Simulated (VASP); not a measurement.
CeBS2: single point with LDA

Crystal: CeBS2.

```
CELL_PARAMETERS angstrom
3.82092 0.00000 0.00000
-1.91046 3.30902 0.00000
0.00000 -2.20601 6.49767
ATOMIC_POSITIONS crystal
Ce 0.50000 0.00000 0.50000
B 0.00000 0.00000 0.00000
S 0.24146 0.48292 0.72438
S 0.75854 0.51708 0.27562
```

The cell was built by a generator and needn't be a form met in nature.

```yaml
Program: VASP 6.6.1
Task: single point
Functional: LDA
Potentials_or_basis: VASP PAW LDA potentials, release 64 (Ce, B, S)
Cutoff: 520 eV
k_mesh: 6 × 6 × 6
Occupations: fermi-dirac, width 0.1 eV
Spin: no spin polarisation
```

| Property | Result |
| --- | --- |
| Pressure | 5.2 GPa |
| Largest force | 1.629 eV/Å |
| Band gap on the k mesh | none (metal or under the smearing width) |

Forces in eV/Å, atoms in the order of the input:
```
Ce   0.000  0.000  0.000
B    0.000  0.000  0.000
S    0.000  0.000  1.629
S    0.000  0.000 -1.629
```

Stress tensor (GPa, compression positive):
```
7.38 0.00 0.00
0.00 7.38 0.00
0.00 0.00 0.83
```

Levels at points of the mesh, in eV from the Fermi level:
```
           k point  band 11  band 12  band 13  band 14  band 15  band 16
(0.00, 0.00, 0.00)    -2.60    -2.60    -2.52     0.26     0.46     0.46
(0.50, 0.00, 0.00)    -2.62    -2.46    -1.41     0.31     0.33     0.50
(0.00, 0.50, 0.00)    -3.52    -3.07    -2.96     0.14     0.27     0.30
(0.00, 0.00, 0.50)    -2.54    -2.54    -1.14     0.24     0.49     0.49
```

Wall time 40 s on 1 thread of Intel(R) Xeon(R) 6975P-C (Granite Rapids), on a shared host, peak memory 0.21 GiB.

Caveat: the run has no spin polarisation; without U or exact exchange the f levels are misplaced, which can close gaps and shift moments and volumes; forces of over 1 eV/Å show positions far from the minimum, so gaps and moduli don't describe the material at rest. With open d or f shells a metallic result of LDA can be an artefact of self-interaction; +U or a hybrid may open a gap.
